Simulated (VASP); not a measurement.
# Zero-field splitting by spin-spin coupling in VASP: time against cutoff (eV)

VASP 6.6.1. In each row only this setting changes. Both runs of a row used the same kind of processor and as many cores (4) on a shared host; rows can differ in both.

| Material | Functional | Atoms | Cutoff (eV), loosest | Time (s) | Cutoff (eV), tightest | Time (s) | Ratio |
|---|---|---|---|---|---|---|---|
| AsH (molecule in box) | LDA | 2 | 300 | 17 | 700 | 34 | 1.9 |
| Te₂ (molecule in box) | PBE | 2 | 300 | 12 | 700 | 38 | 3.1 |
| B₂ (molecule in box) | PBE | 2 | 300 | 12 | 700 | 45 | 3.7 |
| Se₂ (molecule in box) | PBE | 2 | 300 | 19 | 700 | 59 | 3.1 |
| TeO (molecule in box) | PBE | 2 | 300 | 28 | 700 | 78 | 2.8 |
| SeO (molecule in box) | PBE | 2 | 600 | 54 | 1050 | 133 | 2.5 |
| SO (molecule in box) | PBE | 2 | 300 | 59 | 700 | 189 | 3.2 |
| O₂ (molecule in box) | PBE | 2 | 300 | 73 | 700 | 202 | 2.8 |
| CHF (molecule in box) | PBEsol | 3 | 300 | 74 | 700 | 257 | 3.5 |

The tightest run takes 1.9 to 3.7 times as long as the loosest, 3.1 times in the median. These times include fixed costs, such as the start and steps that the setting doesn't touch.

Hardware for the timed runs behind this: 4 MPI ranks of AMD EPYC 9R45 (Zen 5) or Intel Xeon 6975P-C (Granite Rapids). The machines were shared with other jobs.
